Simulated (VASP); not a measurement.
# Adsorption of Cl2 on Si(100), buckled dimers, part 2 of 10

Does Cl2 stick to Si(100), buckled dimers, and does it stay whole? The molecule starts over a lower dimer atom site, upright.

VASP 6.6.1, plane waves and PAW; the level of theory is named at each step.

So far: Set-up; Relaxing the slab.

## 2. Relaxing the slab (continued)

Level of this step: PBE with D3(BJ); plane waves and PAW (Si, H) (VASP).

Relaxation path:

```csv
step,energy less that of the first step (eV),largest force (eV/Å)
1,0.0000,1.3310
2,-0.4068,0.9853
3,-0.8161,0.7185
4,-0.8327,0.6656
5,-0.8346,0.6776
6,-0.9525,0.4179
7,-0.9835,0.4531
8,-1.0456,0.2773
9,-1.0574,0.3249
10,-1.0789,0.1501
11,-1.0861,0.1289
12,-1.0932,0.1027
13,-1.0935,0.1105
14,-1.0978,0.0538
15,-1.0980,0.0673
16,-1.1003,0.0493
17,-1.1007,0.0556
18,-1.1006,0.1011
19,-1.1009,0.0583
20,-1.1022,0.0238
```

The atoms that moved most (Å):

```csv
atom,dx,dy,dz,length
Si23,0.000,-0.227,-0.202,0.304
Si22,0.000,0.227,-0.202,0.304
Si21,0.000,-0.129,-0.177,0.219
Si24,0.000,0.129,-0.177,0.219
Si18,-0.116,0.092,0.015,0.149
Si17,0.116,0.092,0.015,0.149
Si19,-0.116,-0.092,0.015,0.149
Si20,0.116,-0.092,0.015,0.149
```

The relaxed structure:

```xyz
32
Lattice="7.7075 0.0000 0.0000 0.0000 7.7075 0.0000 0.0000 0.0000 26.9304" Properties=species:S:1:pos:R:3
Si    0.0000    0.0000    8.5028
Si    3.8537    0.0000    8.5028
Si    0.0000    3.8537    8.5028
Si    3.8537    3.8537    8.5028
Si    1.9269    0.0000    9.8653
Si    5.7806    0.0000    9.8653
Si    1.9269    3.8537    9.8653
Si    5.7806    3.8537    9.8653
Si    1.9269    1.9159   11.1474
Si    5.7806    1.9378   11.1474
Si    1.9269    5.7715   11.2896
Si    5.7806    5.7897   11.2896
Si    0.0000    1.9269   12.4566
Si    3.8537    1.9269   12.4566
Si    0.0000    5.7806   12.6968
Si    3.8537    5.7806   12.6968
Si    0.1157    0.0921   13.9682
Si    3.7380    0.0921   13.9682
Si   -0.1157    3.7616   13.9682
Si    3.9695    3.7616   13.9682
Si    1.9269    0.6213   15.4383
Si    5.7806    0.9769   14.7129
Si    1.9269    2.8769   14.7129
Si    5.7806    3.2324   15.4383
H     0.0000    1.1026    7.5000
H     0.0000    6.6049    7.5000
H     3.8537    1.1026    7.5000
H     3.8537    6.6049    7.5000
H     0.0000    4.9563    7.5000
H     0.0000    2.7511    7.5000
H     3.8537    4.9563    7.5000
H     3.8537    2.7511    7.5000
```

Numbers from this step:

| Property | Result |
| --- | --- |
| electronic cycles | 160 |
| electrons | 104 |
| free energy (TOTEN) | -156.6222 eV |
| Fermi energy | -1.676 eV |
| metallic | no |
| dipole moment | 0, 0, 0.02956 e·Å |
| gap on the k-mesh | 0.238 eV |
| least direct gap on the k-mesh | 0.4852 eV |

The run ended after 20 ionic steps, 1.102 eV below its first step, once the forces on the free atoms met EDIFFG = -0.03.

VASP counts the dipole in electrons times Å, so a positive number points the physical dipole along −c.

## 3. Vacuum level and density of states

A static run writes the electrostatic potential without exchange and correlation (LVHAR), which is flat in the vacuum and gives the level to count from. The dipole correction cancels the field that unlike faces would set up across the vacuum.

Contents of INCAR:

```
SYSTEM = Si3H
PREC = Normal
ENCUT = 300
EDIFF = 1E-06
NELM = 120
ISMEAR = 0
SIGMA = 0.05
LREAL = Auto
ALGO = Fast
GGA = PE
IVDW = 12
NBANDS = 80
LORBIT = 11
LWAVE = .FALSE.
LCHARG = .TRUE.
IDIPOL = 3
LDIPOL = .TRUE.
DIPOL = 0.5 0.5 0.4
LVHAR = .TRUE.
LVACPOTAV = .TRUE.
LELF = .TRUE.
NEDOS = 1500
```

Contents of POSCAR:

```
Si3H
1.0
    7.7074639149      0.0000000000      0.0000000000
    0.0000000000      7.7074639149      0.0000000000
    0.0000000000      0.0000000000     26.9303520000
Si H
24 8
Direct
    0.0000000000      0.0000000000      0.3157318600
    0.5000000000      0.0000000000      0.3157318600
    0.0000000000      0.5000000000      0.3157318600
    0.5000000000      0.5000000000      0.3157318600
    0.2500000000      0.0000000000      0.3663253300
    0.7500000000      0.0000000000      0.3663253300
    0.2500000000      0.5000000000      0.3663253300
    0.7500000000      0.5000000000      0.3663253300
    0.2500000000      0.2485768296      0.4139331528
    0.7500000000      0.2514231704      0.4139331528
    0.2500000000      0.7488203090      0.4192164382
    0.7500000000      0.7511796910      0.4192164382
    0.0000000000      0.2500000000      0.4625469525
    0.5000000000      0.2500000000      0.4625469525
    0.0000000000      0.7500000000      0.4714695841
    0.5000000000      0.7500000000      0.4714695841
    0.0150161414      0.0119514194      0.5186776620
    0.4849838586      0.0119514194      0.5186776620
    0.9849838586      0.4880485806      0.5186776620
    0.5150161414      0.4880485806      0.5186776620
    0.2500000000      0.0806102591      0.5732694065
    0.7500000000      0.1267427455      0.5463325868
    0.2500000000      0.3732572545      0.5463325868
    0.7500000000      0.4193897409      0.5732694065
    0.0000000000      0.1430561400      0.2784961700
    0.0000000000      0.8569438600      0.2784961700
    0.5000000000      0.1430561400      0.2784961700
    0.5000000000      0.8569438600      0.2784961700
    0.0000000000      0.6430561400      0.2784961700
    0.0000000000      0.3569438600      0.2784961700
    0.5000000000      0.6430561400      0.2784961700
    0.5000000000      0.3569438600      0.2784961700
```

Contents of KPOINTS:

```
Automatic mesh
0
Gamma
3 3 1
0 0 0
```

Potentials, in the order of the species: Si and H (PBE family, release 64).

Launch:

```sh
$ mpirun -np 8 vasp_std
```

What it wrote:

```text
[banner, memory and clock lines left out]
running    8 mpi-ranks, on    1 nodes
 distrk:  each k-point on    8 cores,    1 groups
 distr:  one band on    1 cores,    8 groups

 POSCAR found type information on POSCAR SiH
 POSCAR found :  2 types and      32 ions
|                                                                             |
|           W    W    AA    RRRRR   N    N  II  N    N   GGGG   !!!           |
|           W    W   A  A   R    R  NN   N  II  NN   N  G    G  !!!           |
|           W    W  A    A  R    R  N N  N  II  N N  N  G       !!!           |
|           W WW W  AAAAAA  RRRRR   N  N N  II  N  N N  G  GGG   !            |
|           WW  WW  A    A  R   R   N   NN  II  N   NN  G    G                |
|           W    W  A    A  R    R  N    N  II  N    N   GGGG   !!!           |
|                                                                             |
|     For optimal performance we recommend to set                             |
|       NCORE = 2 up to number-of-cores-per-socket                            |
|     NCORE specifies how many cores store one orbital (NPAR=cpu/NCORE).      |
|     This setting can greatly improve the performance of VASP for DFT.       |
|     The default, NCORE=1 might be grossly inefficient on modern             |
|     multi-core architectures or massively parallel machines. Do your        |
|     Unfortunately you need to use the default for GW and RPA                |
|     calculations (for HF NCORE is supported but not extensively tested      |
|     yet).                                                                   |
|                                                                             |

 LDA part: xc-table for (Slater+PW92), standard interpolation
 POSCAR, INCAR and KPOINTS ok, starting setup
 FFT: planning ... GRIDC
 FFT: planning ... GRID_SOFT
 FFT: planning ... GRID
 WAVECAR not read
 entering main loop
       N       E                     dE             d eps       ncg     rms          rms(c)
DAV:   1     0.398674467438E+03    0.39867E+03   -0.24583E+04   648   0.605E+02
DAV:   2    -0.108073768315E+03   -0.50675E+03   -0.48968E+03   912   0.153E+02
DAV:   3    -0.154234523703E+03   -0.46161E+02   -0.45470E+02   744   0.464E+01
DAV:   4    -0.155730193886E+03   -0.14957E+01   -0.14899E+01   920   0.990E+00
DAV:   5    -0.155786042469E+03   -0.55849E-01   -0.55824E-01   936   0.181E+00    0.195E+01
RMM:   6    -0.151898091817E+03    0.38880E+01   -0.27767E+00   731   0.306E+00    0.114E+01
RMM:   7    -0.150456540870E+03    0.14416E+01   -0.50190E+00   718   0.456E+00    0.153E+00
RMM:   8    -0.150416388674E+03    0.40152E-01   -0.44868E-01   797   0.187E+00    0.844E-01
RMM:   9    -0.150398200069E+03    0.18189E-01   -0.15417E-01   802   0.967E-01    0.336E-01
RMM:  10    -0.150399201226E+03   -0.10012E-02   -0.37392E-02   897   0.465E-01    0.269E-01
RMM:  11    -0.150398053842E+03    0.11474E-02   -0.75394E-03   807   0.220E-01    0.117E-01
RMM:  12    -0.150397544610E+03    0.50923E-03   -0.47750E-03   814   0.155E-01    0.623E-02
RMM:  13    -0.150399118177E+03   -0.15736E-02   -0.14112E-03   839   0.912E-02    0.353E-02
RMM:  14    -0.150400477549E+03   -0.13594E-02   -0.63891E-04   822   0.553E-02    0.204E-02
RMM:  15    -0.150401337652E+03   -0.86010E-03   -0.24647E-04   863   0.341E-02    0.124E-02
RMM:  16    -0.150401826430E+03   -0.48878E-03   -0.74040E-05   806   0.186E-02    0.793E-03
RMM:  17    -0.150402169273E+03   -0.34284E-03   -0.26958E-05   778   0.121E-02    0.469E-03
RMM:  18    -0.150402396593E+03   -0.22732E-03   -0.15312E-05   739   0.797E-03    0.286E-03
RMM:  19    -0.150402551100E+03   -0.15451E-03   -0.11819E-05   747   0.638E-03    0.113E-03
RMM:  20    -0.150402587967E+03   -0.36867E-04   -0.34855E-06   665   0.368E-03    0.858E-04
RMM:  21    -0.150402607363E+03   -0.19396E-04   -0.12728E-06   616   0.218E-03    0.533E-04
RMM:  22    -0.150402620218E+03   -0.12855E-04   -0.60169E-07   578   0.151E-03    0.398E-04
RMM:  23    -0.150402625227E+03   -0.50088E-05   -0.29631E-07   482   0.105E-03    0.255E-04
RMM:  24    -0.150402628024E+03   -0.27966E-05   -0.11948E-07   375   0.787E-04    0.109E-04
RMM:  25    -0.150402628525E+03   -0.50083E-06   -0.23887E-08   257   0.630E-04
|                                                                             |
|           W    W    AA    RRRRR   N    N  II  N    N   GGGG   !!!           |
|           W    W   A  A   R    R  NN   N  II  NN   N  G    G  !!!           |
|           W    W  A    A  R    R  N N  N  II  N N  N  G       !!!           |
|           W WW W  AAAAAA  RRRRR   N  N N  II  N  N N  G  GGG   !            |
|           WW  WW  A    A  R   R   N   NN  II  N   NN  G    G                |
|           W    W  A    A  R    R  N    N  II  N    N   GGGG   !!!           |
|                                                                             |
|     Did not find any points to average over, which means that no vacuum     |
|     field-free region was found. Please increase the size of  your cell     |
|     in the dimension of the dipole correction to obtain accurate            |
|     workfunction values.                                                    |
|                                                                             |

   1 F= -.15662228E+03 E0= -.15662226E+03  d E =-.405294E-04
```

The job ended after 36 s (8 MPI ranks of Intel Xeon Platinum 8259CL at 2.50GHz (Skylake/Cascade Lake), shared host; peak memory 1.7 GiB).

OUTCAR, selected parts (step 3):

```text
 Found      4 irreducible k-points:

   NELECT =     104.0000    total number of electrons

 dipolmoment           0.000000      0.000000      0.028490 electrons x Angstroem

 E-fermi :  -1.6754

 k-point     1 :       0.0000    0.0000    0.0000
  band No.  band energies     occupation
    ...
     48      -2.4397      2.00000
     49      -2.3348      2.00000
     50      -2.2943      2.00000
     51      -2.0623      2.00000
     52      -2.0488      2.00000
     53      -1.5625      0.00142
     54      -0.7243      0.00000
     55      -0.6428      0.00000
     56      -0.5529      0.00000
     57      -0.3343      0.00000
    ...

 k-point     2 :       0.3333    0.0000    0.0000
  band No.  band energies     occupation
    ...
     48      -2.7707      2.00000
     49      -2.4210      2.00000
     50      -2.3493      2.00000
     51      -2.2296      2.00000
     52      -1.8875      2.00000
     53      -0.9399      0.00000
     54      -0.7971      0.00000
     55      -0.1397      0.00000
     56       0.0527      0.00000
     57       0.2619      0.00000
    ...

 Edisp (eV)   -6.21965

  Total      -5.65631     4.49665    -6.17408     0.00000     0.00000     0.00000
  in kB      -5.66473     4.50334    -6.18327     0.00000     0.00000     0.00000
  external pressure =       -2.45 kB  Pullay stress =        0.00 kB

 POSITION                                       TOTAL-FORCE (eV/Angst)
 -----------------------------------------------------------------------------------
      0.00000      0.00000      8.50277         0.001251     -0.157656     -0.269016
      3.85373      0.00000      8.50277        -0.001251     -0.157656     -0.269016
      0.00000      3.85373      8.50277        -0.001251      0.157656     -0.269016
      3.85373      3.85373      8.50277         0.001251      0.157656     -0.269016
      1.92687      0.00000      9.86527         0.000000     -0.475026     -0.333291
      5.78060      0.00000      9.86527         0.000000     -0.286999     -0.295261
      1.92687      3.85373      9.86527         0.000000      0.286999     -0.295261
      5.78060      3.85373      9.86527         0.000000      0.475026     -0.333291
      1.92687      1.91590     11.14737         0.000000      0.024711      0.002283
      5.78060      1.93784     11.14737         0.000000     -0.024711      0.002283
      1.92687      5.77151     11.28965         0.000000     -0.001713     -0.010968
      5.78060      5.78969     11.28965         0.000000      0.001713     -0.010968
      0.00000      1.92687     12.45655         0.000000     -0.000000      0.006173
      3.85373      1.92687     12.45655         0.000000     -0.000000      0.006173
      0.00000      5.78060     12.69684         0.000000     -0.000000      0.009333
      3.85373      5.78060     12.69684         0.000000     -0.000000      0.009333
      0.11574      0.09212     13.96817        -0.001625      0.004979     -0.005792
      3.73800      0.09212     13.96817         0.001625      0.004979     -0.005792
      7.59173      3.76162     13.96817         0.001625     -0.004979     -0.005792
      3.96947      3.76162     13.96817        -0.001625     -0.004979     -0.005792
      1.92687      0.62130     15.43835         0.000000      0.014545     -0.012076
      5.78060      0.97687     14.71293         0.000000     -0.000495     -0.010559
      1.92687      2.87687     14.71293         0.000000      0.000495     -0.010559
      5.78060      3.23243     15.43835         0.000000     -0.014545     -0.012076
      0.00000      1.10260      7.50000         0.005367      0.129033      0.315246
      0.00000      6.60486      7.50000        -0.010751     -0.109099      0.281745
      3.85373      1.10260      7.50000        -0.005367      0.129033      0.315246
      3.85373      6.60486      7.50000         0.010751     -0.109099      0.281745
      0.00000      4.95633      7.50000         0.010751      0.109099      0.281745
      0.00000      2.75113      7.50000        -0.005367     -0.129033      0.315246
      3.85373      4.95633      7.50000        -0.010751      0.109099      0.281745
      3.85373      2.75113      7.50000         0.005367     -0.129033      0.315246
 -----------------------------------------------------------------------------------
    total drift:                               -0.000000      0.000000     -0.016493

  FREE ENERGIE OF THE ION-ELECTRON SYSTEM (eV)
  ---------------------------------------------------
  free  energy   TOTEN  =      -156.6222804098 eV

  energy  without entropy=     -156.6222398804  energy(sigma->0) =     -156.62226015

 vacuum level on the upper side and lower side of the slab         3.339         3.253

 total charge
# of ion       s       p       d       tot
------------------------------------------
    1        0.745   1.000   0.000   1.745
    2        0.745   1.000   0.000   1.745
    3        0.745   1.000   0.000   1.745
    4        0.745   1.000   0.000   1.745
    5        0.746   0.953   0.000   1.699
    6        0.746   0.951   0.000   1.697
    7        0.746   0.951   0.000   1.697
    8        0.746   0.953   0.000   1.699
    9        0.754   0.971   0.000   1.726
   10        0.754   0.971   0.000   1.726
   11        0.750   0.911   0.000   1.661
   12        0.750   0.911   0.000   1.661
   13        0.764   0.922   0.000   1.686
   14        0.764   0.922   0.000   1.686
   15        0.750   0.908   0.000   1.658
   16        0.750   0.908   0.000   1.658
   17        0.758   0.908   0.000   1.666
   18        0.758   0.908   0.000   1.666
   19        0.758   0.908   0.000   1.666
   20        0.758   0.908   0.000   1.666
   21        0.825   0.813   0.000   1.639
   22        0.813   0.815   0.000   1.628
   23        0.813   0.815   0.000   1.628
   24        0.825   0.813   0.000   1.639
   25        0.572   0.015   0.000   0.586
   26        0.573   0.015   0.000   0.587
   27        0.572   0.015   0.000   0.586
   28        0.573   0.015   0.000   0.587
   29        0.573   0.015   0.000   0.587
   30        0.572   0.015   0.000   0.586
   31        0.573   0.015   0.000   0.587
   32        0.572   0.015   0.000   0.586
--------------------------------------------------
tot         22.888  22.238   0.000  45.126

[... 8 parts as in an earlier step ...]

[... 4 further parts left out ...]
```

Numbers from this step:

```
electronic cycles                                 : 25
free energy (TOTEN)                               : -156.6223 eV
Fermi energy                                      : -1.675 eV
dipole moment                                     : 0, 0, 0.02849 e·Å
vacuum levels                                     : 3.339, 3.253 eV
ionisation potentials of the upper and lower face : 5.141, 5.055 eV
electron affinities of the upper and lower face   : 4.902, 4.816 eV
gap on the k-mesh                                 : 0.2392 eV
least direct gap on the k-mesh                    : 0.4863 eV
```

The density of states has structure finer than the step of the table below, so its rows give means over 0.5 eV, whole bins alone (the curve runs from -12.0 to 5.44 eV). Peaks (eV: height): total -2.20: 28.8, 3.31: 29.0, 3.66: 33.7, 4.43: 28.1; Si s -9.31: 8.94, -8.71: 6.51, -8.60: 7.74, -7.83: 6.31; Si p -2.20: 8.96, -1.90: 7.84, -1.67: 8.77, -0.95: 9.14; H s -4.75: 1.78, -4.09: 1.69, -3.86: 1.91, -2.26: 2.27.

Means over bins of 0.060 eV. Table of density of states by energy, zero at the valence-band top; means over each step; values in states/eV/cell:

```csv
energy (eV),total,Si s,Si p,H s
-11.5,1.54,0.643,0.0196,0.00309
-11.0,2.44,1.01,0.0451,0.00476
-10.5,6.02,2.46,0.166,0.0532
-10.0,3.39,1.40,0.0871,0.0501
-9.5,10.7,4.42,0.390,0.150
-9.0,4.33,1.77,0.164,0.144
-8.5,13.1,5.19,0.619,0.543
-8.0,6.97,2.73,0.367,0.369
-7.5,4.58,1.78,0.350,0.124
-7.0,5.08,1.73,0.466,0.291
-6.5,6.73,2.18,0.768,0.336
-6.0,9.93,2.79,1.47,0.299
-5.5,6.99,1.87,1.07,0.300
-5.0,5.39,0.996,0.885,0.546
-4.5,7.19,1.32,1.28,0.599
-4.0,7.78,0.513,1.67,1.14
-3.5,13.3,0.949,3.66,0.459
-3.0,14.5,0.638,4.34,0.484
-2.5,16.2,0.498,5.14,0.880
-2.0,18.8,0.520,6.28,0.911
-1.5,17.8,0.314,6.19,0.900
-1.0,11.1,0.157,4.12,0.314
-0.5,8.36,0.272,2.88,0.189
0.0,5.28,0.330,1.66,0.0236
0.5,1.06,0.108,0.210,0.00132
1.0,6.92,0.401,1.72,0.0344
1.5,2.80,0.250,0.410,0.0109
2.0,11.4,1.29,1.51,0.179
2.5,13.8,1.38,2.04,0.169
3.0,16.8,1.62,2.67,0.169
3.5,21.0,1.41,3.60,0.249
4.0,18.1,0.926,3.28,0.161
4.5,19.1,1.22,3.37,0.171
5.0,0.153,0.0101,0.0287,7.5e-4
```

The planar average of the electrostatic potential oscillates, so the rows of the table below give means over windows of 1.35 Å about each position, cut where the curve ends. Its maxima inside the range that stand out by 2 % of the span (Å: eV): 9.2: -3.12, 10.5: -3.35, 11.9: -3.50, 13.2: -3.26. Its minima: 8.5: -7.19, 9.9: -7.76, 11.2: -7.67, 12.6: -7.41, 14.1: -9.12.

Zero at the Fermi level. Table of planar average of the electrostatic potential by height; means over each step:

```csv
height (Å),planar average of the electrostatic potential (eV)
0.68,4.93
2.03,4.93
3.38,4.93
4.73,4.93
6.08,4.81
7.43,1.37
8.78,-5.14
10.13,-5.67
11.48,-5.68
12.83,-5.48
14.18,-7.43
15.53,-2.09
16.88,4.37
18.23,4.99
19.58,5.01
20.93,5.02
22.28,5.02
23.63,5.01
24.98,4.93
26.33,4.93
```

Density of states in the PAW spheres, an atom over height of the layer and energy from the Fermi level.

Ten even steps from '0' (0.000 states/eV) to '9' (0.442 states/eV), each cell a mean:
```
0000000010
0000010124
0113141259
0132111224
1235535455
2555556655
2874565645
3776856534
1555645342
1465544443
1345454433
2533233322
2410011111
1211122343
1203121222
0122312332
0143423233
0254353432
1343333111
0221124123
0121211111
0411342243
```
Columns: height of the layer (Å) from 7.5 to 15.4 (not evenly spaced); rows upwards: energy from the Fermi level (eV) from -7.9 to 0.5.

Force (size) by element, in eV/Å:

```csv
element,atoms,mean,spread (r.m.s.),least,largest
Si,24,0.143,0.195,0.006,0.580
H,8,0.321,0.019,0.302,0.341
```

The atoms with the largest values:

```csv
atom,"x, y, z (Å)",force (eV/Å)
Si8,"5.78, 3.85, 9.87","0.000, 0.475, -0.333"
Si5,"1.93, 0.00, 9.87","0.000, -0.475, -0.333"
Si7,"1.93, 3.85, 9.87","0.000, 0.287, -0.295"
Si6,"5.78, 0.00, 9.87","0.000, -0.287, -0.295"
H25,"0.00, 1.10, 7.50","0.005, 0.129, 0.315"
H27,"3.85, 1.10, 7.50","-0.005, 0.129, 0.315"
H32,"3.85, 2.75, 7.50","0.005, -0.129, 0.315"
H30,"0.00, 2.75, 7.50","-0.005, -0.129, 0.315"
```

(Part 2 of 10 ends here.)

[Lines on the potential files, build, host, timing and source positions are cut from VASP's logs without a mark.]

[Logs are printed without paths, hosts, clocks, repeated set-up lines and the standing remarks that a program may print on its own settings, such as how far it seeks lower states.]

[Hosts, paths, dates, database ids (printed as entryN), source tags and the programs' standing remarks are cut or masked in the printed files.]

[Runs that stopped without an error message from VASP are left out.]

[In band tables of VASP the shares of atoms and orbitals are scaled to a sum of 1 inside the atoms' spheres.]
